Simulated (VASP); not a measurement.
Calculation: PBE GGA, VASP's PBE PAW potentials (set 64) (plane waves; VASP 6.6.1).

A VASP calculation is set up with these files.

### INCAR
```
LREAL = .FALSE.
ENCUT = 300   # plane-wave cut-off (eV)
SYSTEM = Nd
ALGO = Normal   # blocked Davidson
LASPH = .TRUE.
EDIFF = 1E-6   # SCF stop (eV)
PREC = Accurate
NELM = 100   # most electronic steps
ISPIN = 2   # spin-polarised
GGA = PE
LCHARG = .FALSE.
ISIF = 2   # forces and stress, cell fixed
LMAXMIX = 6   # l cut-off of mixed one-centre charges
LORBIT = 11   # lm-projected
LWAVE = .FALSE.
SIGMA = 0.272   # width (eV)
ISMEAR = 0
```

**POSCAR**
```
Nd
1
    3.7100700000     0.0000000000     0.0000000000
   -1.8550350000     3.2130150000     0.0000000000
    0.0000000000     0.0000000000    11.8992200000
Nd
4
Direct
  0.0000000000   0.0000000000   0.0000000000
  0.0000000000   0.0000000000   0.5000000000
  0.3333330000   0.6666670000   0.2500000000
  0.6666670000   0.3333330000   0.7500000000
```

**KPOINTS**
```
kpoints
0
G
7 7 2
```

POTCAR, in this order: Nd (PBE.64 set). Program: vasp_std. The INCAR's MAGMOM line is left out here: it starts the four sites, in the POSCAR's order, at 3, -3, -3 and -3 μB, one moment opposed to the other three.

Output of the run:

### OSZICAR
```
...
DAV:  12    -0.282972024618E+02   -0.45653E+00   -0.33052E+01  4608   0.392E+01    0.423E+01
DAV:  13    -0.268835345070E+02    0.14137E+01   -0.91713E+00  4488   0.200E+01    0.355E+01
DAV:  14    -0.250349258617E+02    0.18486E+01   -0.12904E+01  4120   0.207E+01    0.355E+01
DAV:  15    -0.250315706155E+02    0.33552E-02   -0.43860E+00  4368   0.155E+01    0.343E+01
DAV:  16    -0.246054540985E+02    0.42612E+00   -0.25525E+00  4296   0.900E+00    0.120E+01
DAV:  17    -0.251770470416E+02   -0.57159E+00   -0.15721E+00  4456   0.770E+00    0.248E+01
DAV:  18    -0.251228790546E+02    0.54168E-01   -0.94445E-01  4608   0.587E+00    0.215E+01
DAV:  19    -0.250210324835E+02    0.10185E+00   -0.14987E+00  3988   0.720E+00    0.116E+01
DAV:  20    -0.252150224563E+02   -0.19399E+00   -0.88377E-01  4556   0.514E+00    0.133E+01
DAV:  21    -0.252520897688E+02   -0.37067E-01   -0.63940E-01  4512   0.371E+00    0.109E+01
DAV:  22    -0.252742046721E+02   -0.22115E-01   -0.39420E-01  4544   0.259E+00    0.110E+01
DAV:  23    -0.250781024962E+02    0.19610E+00   -0.33921E-01  4208   0.351E+00    0.121E+01
DAV:  24    -0.250659391110E+02    0.12163E-01   -0.19016E-01  4392   0.230E+00    0.128E+01
DAV:  25    -0.251108417472E+02   -0.44903E-01   -0.11057E-01  4504   0.151E+00    0.131E+01
DAV:  26    -0.251471445622E+02   -0.36303E-01   -0.76114E-02  4296   0.103E+00    0.134E+01
DAV:  27    -0.251882332672E+02   -0.41089E-01   -0.10588E-01  4016   0.186E+00    0.128E+01
DAV:  28    -0.252511365323E+02   -0.62903E-01   -0.15931E-01  4248   0.225E+00    0.119E+01
DAV:  29    -0.252740964937E+02   -0.22960E-01   -0.11087E-01  4240   0.164E+00    0.123E+01
DAV:  30    -0.252590035450E+02    0.15093E-01   -0.13416E-01  4144   0.204E+00    0.114E+01
DAV:  31    -0.252572929305E+02    0.17106E-02   -0.65162E-02  4056   0.150E+00    0.112E+01
DAV:  32    -0.252776710328E+02   -0.20378E-01   -0.83789E-02  4104   0.164E+00    0.109E+01
DAV:  33    -0.252685338690E+02    0.91372E-02   -0.41678E-02  4540   0.975E-01    0.107E+01
DAV:  34    -0.252809565922E+02   -0.12423E-01   -0.10329E-01  3984   0.186E+00    0.875E+00
DAV:  35    -0.253809280958E+02   -0.99972E-01   -0.11598E-01  4304   0.204E+00    0.790E+00
DAV:  36    -0.255354811002E+02   -0.15455E+00   -0.26840E-01  3976   0.308E+00    0.694E+00
DAV:  37    -0.256341953828E+02   -0.98714E-01   -0.11427E-01  4460   0.219E+00    0.658E+00
DAV:  38    -0.256241700734E+02    0.10025E-01   -0.49580E-02  4496   0.108E+00    0.657E+00
DAV:  39    -0.256541735515E+02   -0.30003E-01   -0.24967E-01  3768   0.385E+00    0.765E+00
DAV:  40    -0.256581686213E+02   -0.39951E-02   -0.63357E-02  4576   0.169E+00    0.796E+00
DAV:  41    -0.256317580195E+02    0.26411E-01   -0.37995E-02  4344   0.121E+00    0.809E+00
DAV:  42    -0.256519977806E+02   -0.20240E-01   -0.18062E-02  4384   0.696E-01    0.806E+00
DAV:  43    -0.257234426806E+02   -0.71445E-01   -0.40368E-02  3968   0.147E+00    0.908E+00
DAV:  44    -0.257527431585E+02   -0.29300E-01   -0.21735E-01  4056   0.342E+00    0.879E+00
DAV:  45    -0.255489033754E+02    0.20384E+00   -0.38225E-01  3952   0.483E+00    0.763E+00
DAV:  46    -0.254617181686E+02    0.87185E-01   -0.14962E-01  4304   0.326E+00    0.650E+00
DAV:  47    -0.255537032738E+02   -0.91985E-01   -0.14078E-01  4272   0.289E+00    0.798E+00
DAV:  48    -0.257425521814E+02   -0.18885E+00   -0.86200E-02  4360   0.230E+00    0.936E+00
DAV:  49    -0.259188545620E+02   -0.17630E+00   -0.48419E-02  3944   0.207E+00    0.891E+00
DAV:  50    -0.258820376113E+02    0.36817E-01   -0.28650E-02  4440   0.123E+00    0.699E+00
DAV:  51    -0.244815325777E+02    0.14005E+01   -0.76054E-01  3720   0.897E+00    0.641E+00
DAV:  52    -0.249214469648E+02   -0.43991E+00   -0.16039E-01  4440   0.395E+00    0.628E+00
DAV:  53    -0.251274054922E+02   -0.20596E+00   -0.46890E-02  4608   0.180E+00    0.602E+00
DAV:  54    -0.253005977259E+02   -0.17319E+00   -0.25772E-02  4264   0.156E+00    0.536E+00
DAV:  55    -0.256329675055E+02   -0.33237E+00   -0.16308E-01  3928   0.424E+00    0.556E+00
DAV:  56    -0.258484962271E+02   -0.21553E+00   -0.15120E-01  4320   0.370E+00    0.385E+00
DAV:  57    -0.259496327462E+02   -0.10114E+00   -0.95774E-02  4304   0.293E+00    0.497E+00
DAV:  58    -0.259802410196E+02   -0.30608E-01   -0.42576E-02  4560   0.160E+00    0.511E+00
DAV:  59    -0.259555958690E+02    0.24645E-01   -0.39887E-02  4312   0.160E+00    0.411E+00
DAV:  60    -0.259072746193E+02    0.48321E-01   -0.55161E-02  4092   0.184E+00    0.346E+00
DAV:  61    -0.258639455027E+02    0.43329E-01   -0.87003E-02  3888   0.233E+00    0.284E+00
DAV:  62    -0.258906456522E+02   -0.26700E-01   -0.10535E-01  4208   0.241E+00    0.201E+00
DAV:  63    -0.259423139357E+02   -0.51668E-01   -0.57252E-02  4360   0.164E+00    0.179E+00
DAV:  64    -0.259615358782E+02   -0.19222E-01   -0.36114E-02  4008   0.132E+00    0.196E+00
DAV:  65    -0.259617718790E+02   -0.23600E-03   -0.18228E-02  4560   0.868E-01    0.184E+00
DAV:  66    -0.259568129100E+02    0.49590E-02   -0.73308E-02  3648   0.211E+00    0.195E+00
DAV:  67    -0.259712790743E+02   -0.14466E-01   -0.15484E-02  4488   0.995E-01    0.173E+00
DAV:  68    -0.259713731203E+02   -0.94046E-04   -0.15549E-02  3976   0.700E-01    0.137E+00
DAV:  69    -0.259736930703E+02   -0.23199E-02   -0.96470E-03  4448   0.561E-01    0.128E+00
DAV:  70    -0.259792009394E+02   -0.55079E-02   -0.13378E-02  4096   0.574E-01    0.114E+00
DAV:  71    -0.259692866669E+02    0.99143E-02   -0.18201E-02  3800   0.112E+00    0.845E-01
DAV:  72    -0.259743723243E+02   -0.50857E-02   -0.55199E-03  4116   0.715E-01    0.118E+00
DAV:  73    -0.259730159089E+02    0.13564E-02   -0.21035E-03  4588   0.299E-01    0.124E+00
DAV:  74    -0.259788344932E+02   -0.58186E-02   -0.96953E-03  3904   0.796E-01    0.124E+00
DAV:  75    -0.259831987393E+02   -0.43642E-02   -0.35468E-03  4512   0.422E-01    0.123E+00
DAV:  76    -0.259685570375E+02    0.14642E-01   -0.12220E-02  3800   0.990E-01    0.660E-01
DAV:  77    -0.259744431667E+02   -0.58861E-02   -0.27663E-03  4520   0.432E-01    0.607E-01
DAV:  78    -0.259864459232E+02   -0.12003E-01   -0.43952E-02  3864   0.173E+00    0.664E-01
DAV:  79    -0.260048597679E+02   -0.18414E-01   -0.15398E-02  4520   0.998E-01    0.604E-01
DAV:  80    -0.260070606846E+02   -0.22009E-02   -0.54690E-03  4032   0.480E-01    0.573E-01
DAV:  81    -0.259930356905E+02    0.14025E-01   -0.11086E-02  3892   0.110E+00    0.568E-01
DAV:  82    -0.259983031544E+02   -0.52675E-02   -0.17917E-03  4368   0.333E-01    0.546E-01
DAV:  83    -0.259987183473E+02   -0.41519E-03   -0.98182E-04  4492   0.173E-01    0.542E-01
DAV:  84    -0.259986543616E+02    0.63986E-04   -0.16613E-03  4096   0.288E-01    0.549E-01
DAV:  85    -0.259937759601E+02    0.48784E-02   -0.67841E-03  4024   0.581E-01    0.547E-01
DAV:  86    -0.259952722426E+02   -0.14963E-02   -0.61288E-03  3936   0.717E-01    0.554E-01
DAV:  87    -0.259939072151E+02    0.13650E-02   -0.10643E-02  4368   0.898E-01    0.636E-01
DAV:  88    -0.260001031593E+02   -0.61959E-02   -0.42470E-03  3856   0.716E-01    0.624E-01
DAV:  89    -0.259683572550E+02    0.31746E-01   -0.39699E-02  3856   0.179E+00    0.804E-01
DAV:  90    -0.259775534801E+02   -0.91962E-02   -0.28300E-02  4352   0.144E+00    0.825E-01
DAV:  91    -0.259717463338E+02    0.58071E-02   -0.72539E-02  4112   0.227E+00    0.111E+00
DAV:  92    -0.260165463004E+02   -0.44800E-01   -0.17557E-02  4092   0.998E-01    0.875E-01
DAV:  93    -0.260176070400E+02   -0.10607E-02   -0.61757E-03  3896   0.535E-01    0.776E-01
DAV:  94    -0.260165664965E+02    0.10405E-02   -0.52326E-03  4268   0.493E-01    0.671E-01
DAV:  95    -0.260173095286E+02   -0.74303E-03   -0.16905E-03  4016   0.343E-01    0.683E-01
DAV:  96    -0.260195073118E+02   -0.21978E-02   -0.52131E-03  4008   0.524E-01    0.638E-01
DAV:  97    -0.260148110977E+02    0.46962E-02   -0.27916E-03  3960   0.465E-01    0.575E-01
DAV:  98    -0.260192646486E+02   -0.44536E-02   -0.22630E-03  4296   0.364E-01    0.574E-01
DAV:  99    -0.260131365456E+02    0.61281E-02   -0.66239E-03  3804   0.662E-01    0.601E-01
DAV: 100    -0.259922505974E+02    0.20886E-01   -0.74117E-02  3840   0.252E+00
   1 F= -.25992251E+02 E0= -.25637073E+02  d E =-.710355E+00  mag=    -8.1208
```

File OUTCAR:
```
------------------------ aborting loop EDIFF was not reached (unconverged)  ----------------------------
  FORCE on cell =-STRESS in cart. coord.  units (eV):
  Direction    XX          YY          ZZ          XY          YZ          ZX
  --------------------------------------------------------------------------------------
  Total        3.3258878      3.3258880      3.5319254      0.0000000      0.0000000      0.0000000
  in kB       37.5668535     37.5668565     39.8941071      0.0000000      0.0000000      0.0000000
  external PRESSURE =      38.3426057 kB  Pullay stress =       0.0000000 kB
  volume of cell :      141.84
      direct lattice vectors                 reciprocal lattice vectors
     3.710070000  0.000000000  0.000000000     0.269536693  0.155617076  0.000000000
    -1.855035000  3.213015000  0.000000000     0.000000000  0.311234152  0.000000000
     0.000000000  0.000000000 11.899220000     0.000000000  0.000000000  0.084039122
 POSITION                                       TOTAL-FORCE (eV/Angst)
 -----------------------------------------------------------------------------------
      0.00000      0.00000      0.00000         0.000000      0.000000      0.000000
      0.00000      0.00000      5.94961         0.000000      0.000000      0.000000
     -0.00000      2.14201      2.97480        -0.000000      0.000000      0.036979
      1.85504      1.07100      8.92441        -0.000000     -0.000000     -0.036979
 -----------------------------------------------------------------------------------
    total drift:                                0.000000     -0.000000      0.000000
  FREE ENERGIE OF THE ION-ELECTRON SYSTEM (eV)
  ---------------------------------------------------
  free  energy   TOTEN  =       -25.9922505974 eV

  energy  without entropy=      -25.2818951813  energy(sigma->0) =      -25.63707289

 total charge

# of ion       s       p       d       f       tot
--------------------------------------------------
    1        2.011   5.352   0.535   3.345  11.244
    2        2.011   5.367   0.519   3.279  11.176
    3        2.014   5.362   0.521   3.294  11.191
    4        2.014   5.362   0.521   3.294  11.191
--------------------------------------------------
tot          8.049  21.444   2.096  13.213  44.801

 magnetization (x)

# of ion       s       p       d       f       tot
--------------------------------------------------
    1       -0.008  -0.086   0.165   3.306   3.377
    2        0.006   0.071  -0.218  -3.258  -3.399
    3        0.009   0.082  -0.150  -3.266  -3.325
    4        0.009   0.082  -0.150  -3.266  -3.325
--------------------------------------------------
tot          0.016   0.148  -0.353  -6.484  -6.673
```
(Selected blocks of OUTCAR.)

File stdout:
```
...
 -----------------------------------------------------------------------------
|                                                                             |
|           W    W    AA    RRRRR   N    N  II  N    N   GGGG   !!!           |
|           W    W   A  A   R    R  NN   N  II  NN   N  G    G  !!!           |
|           W    W  A    A  R    R  N N  N  II  N N  N  G       !!!           |
|           W WW W  AAAAAA  RRRRR   N  N N  II  N  N N  G  GGG   !            |
|           WW  WW  A    A  R   R   N   NN  II  N   NN  G    G                |
|           W    W  A    A  R    R  N    N  II  N    N   GGGG   !!!           |
|                                                                             |
|     The electronic self-consistency was not achieved in the given           |
|     number of steps (NELM). The forces and other quantities evaluated       |
|     might not be reliable so examine the results carefully. If you find     |
|     spurious results, we suggest increasing NELM, if you were close to      |
|     convergence or switching to a different ALGO or adjusting the           |
|     density mixing parameters otherwise.                                    |
|                                                                             |
 -----------------------------------------------------------------------------

 -----------------------------------------------------------------------------
|                                                                             |
|           W    W    AA    RRRRR   N    N  II  N    N   GGGG   !!!           |
|           W    W   A  A   R    R  NN   N  II  NN   N  G    G  !!!           |
|           W    W  A    A  R    R  N N  N  II  N N  N  G       !!!           |
|           W WW W  AAAAAA  RRRRR   N  N N  II  N  N N  G  GGG   !            |
|           WW  WW  A    A  R   R   N   NN  II  N   NN  G    G                |
|           W    W  A    A  R    R  N    N  II  N    N   GGGG   !!!           |
|                                                                             |
|     Your highest band is occupied at some k-points! Unless you are          |
|     performing a calculation for an insulator or semiconductor, without     |
|     unoccupied bands, you have included TOO FEW BANDS!! Please increase     |
|     the parameter NBANDS in file INCAR to ensure that the highest band      |
|     is unoccupied at all k-points. It is always recommended to include      |
|     a few unoccupied bands to accelerate the convergence of                 |
|     molecular-dynamics runs (even for insulators or semiconductors),        |
|     since the presence of unoccupied bands improves wavefunction            |
|     prediction and helps to suppress 'band-crossings'.                      |
|                                                                             |
 -----------------------------------------------------------------------------

   1 F= -.25992251E+02 E0= -.25637073E+02  d E =-.710355E+00  mag=    -8.1208
```

Convergence was not reached.

At this cut-off the stress carries a Pulay error, which pulls relaxed volumes low. The run has a spin-polarised start.

The structure comes from a computed database's Nd entry; how it stands against other phases isn't given here. The cell was not relaxed at this level. The run is one of a series of settings (another spin-polarised start against the base run), some of them coarse on purpose. VASP warned that the highest band is occupied, so more bands are needed.
